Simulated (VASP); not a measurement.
All values below come from LDA (Ceperley-Alder, Perdew-Zunger), VASP's LDA PAW potentials (set 64) (plane waves; VASP).

VASP input:

**KPOINTS**
```
Automatic
0
G
  10 10 10
```

### POSCAR
```
SnP
1.0
  0.0000000000   2.7421630427   2.7421630427
  2.7421630427   0.0000000000   2.7421630427
  2.7421630427   2.7421630427   0.0000000000
Sn P
1 1
direct
  0.5000000000   0.5000000000   0.5000000000
  0.0000000000   0.0000000000   0.0000000000
```

**INCAR**
```
SYSTEM = SnP
PREC = Accurate
ENCUT = 400
EDIFF = 1E-6
NELM = 100
ALGO = Normal
LREAL = .FALSE.
LASPH = .TRUE.
ISMEAR = 1
SIGMA = 0.1
LMAXMIX = 4
LWAVE = .FALSE.
LCHARG = .FALSE.
IBRION = 2
ISIF = 3
NSW = 60
EDIFFG = -0.01
```

POTCAR, in this order: Sn_d P (LDA.64 set). Program: vasp_std.

The resulting files:

**OUTCAR**
```
 ion  position               nearest neighbor table
   1  0.500  0.500  0.500-   2 2.74   2 2.74   2 2.74   2 2.74   2 2.74   2 2.74
   2  0.000  0.000  0.000-   1 2.74   1 2.74   1 2.74   1 2.74   1 2.74   1 2.74
  LATTYP: Found a face centered cubic cell.
 ALAT       =     5.4843260854
 Subroutine PRICEL returns:
 Original cell was already a primitive cell.
 Subroutine GETGRP returns: Found 48 space group operations
The static configuration has the point symmetry O_h .
The dynamic configuration has the point symmetry O_h .
 Subroutine INISYM returns: Found 48 space group operations
 Subroutine IBZKPT returns following result:
 Found     47 irreducible k-points:

 Following reciprocal coordinates:
            Coordinates               Weight
  0.000000  0.000000  0.000000      1.000000
  0.100000  0.000000  0.000000      8.000000
  0.200000  0.000000  0.000000      8.000000
  0.300000  0.000000  0.000000      8.000000
  0.400000  0.000000  0.000000      8.000000
  0.500000  0.000000  0.000000      4.000000
  0.100000  0.100000  0.000000      6.000000
  0.200000  0.100000  0.000000     24.000000
  0.300000  0.100000  0.000000     24.000000
  0.400000  0.100000  0.000000     24.000000
  0.500000  0.100000  0.000000     24.000000
 -0.400000  0.100000  0.000000     24.000000
 -0.300000  0.100000  0.000000     24.000000
 -0.200000  0.100000  0.000000     24.000000
 -0.100000  0.100000  0.000000     12.000000
  0.200000  0.200000  0.000000      6.000000
  0.300000  0.200000  0.000000     24.000000
  0.400000  0.200000  0.000000     24.000000
  0.500000  0.200000  0.000000     24.000000
 -0.400000  0.200000  0.000000     24.000000
 -0.300000  0.200000  0.000000     24.000000
 -0.200000  0.200000  0.000000     12.000000
  0.300000  0.300000  0.000000      6.000000
  0.400000  0.300000  0.000000     24.000000
...
```

File OSZICAR:
```
       N       E                     dE             d eps       ncg     rms          rms(c)
DAV:   1     0.993627051043E+02    0.99363E+02   -0.84782E+03  1232   0.166E+03
DAV:   2    -0.305947601937E+01   -0.10242E+03   -0.10018E+03  1292   0.357E+02
DAV:   3    -0.106808240988E+02   -0.76213E+01   -0.75393E+01  1542   0.896E+01
DAV:   4    -0.108405108115E+02   -0.15969E+00   -0.15955E+00  1367   0.142E+01
DAV:   5    -0.108453392314E+02   -0.48284E-02   -0.48280E-02  1652   0.241E+00    0.419E+00
DAV:   6    -0.106486667608E+02    0.19667E+00   -0.43796E-01  1677   0.698E+00    0.259E+00
DAV:   7    -0.106341472058E+02    0.14520E-01   -0.76646E-02  1599   0.198E+00    0.108E+00
DAV:   8    -0.106312692196E+02    0.28780E-02   -0.72075E-03  1430   0.103E+00    0.102E-01
DAV:   9    -0.106311345792E+02    0.13464E-03   -0.72183E-04  1687   0.339E-01    0.648E-02
DAV:  10    -0.106311427089E+02   -0.81297E-05   -0.59893E-05  1380   0.679E-02    0.203E-02
DAV:  11    -0.106311412403E+02    0.14685E-05   -0.92238E-06  1657   0.337E-02    0.740E-03
DAV:  12    -0.106311412585E+02   -0.18151E-07   -0.82234E-07   756   0.140E-02
   1 F= -.10631141E+02 E0= -.10630957E+02  d E =-.106311E+02
```

**OUTCAR**
```
------------------------ aborting loop because EDIFF is reached ----------------------------------------
  FORCE on cell =-STRESS in cart. coord.  units (eV):
  Direction    XX          YY          ZZ          XY          YZ          ZX
  --------------------------------------------------------------------------------------
  Total       -0.0160716     -0.0160716     -0.0160716     -0.0000000      0.0000000      0.0000000
  in kB       -0.6243964     -0.6243964     -0.6243964     -0.0000000      0.0000000      0.0000000
  external PRESSURE =      -0.6243964 kB  Pullay stress =       0.0000000 kB
  volume of cell :       41.24
      direct lattice vectors                 reciprocal lattice vectors
     0.000000000  2.742163043  2.742163043    -0.182337809  0.182337809  0.182337809
     2.742163043  0.000000000  2.742163043     0.182337809 -0.182337809  0.182337809
     2.742163043  2.742163043  0.000000000     0.182337809  0.182337809 -0.182337809
  FREE ENERGIE OF THE ION-ELECTRON SYSTEM (eV)
  ---------------------------------------------------
  free  energy   TOTEN  =       -10.6311412585 eV

  energy  without entropy=      -10.6305895818  energy(sigma->0) =      -10.63095737

 reached required accuracy - stopping structural energy minimisation
```
(Selected blocks of OUTCAR.)

The structure comes from a computed database's SnP entry (Fm-3m); how it stands against other phases isn't given here. It was relaxed first. The start is the result of an earlier pass. The electron count is odd and the run is not spin-polarised, which forces a metal.
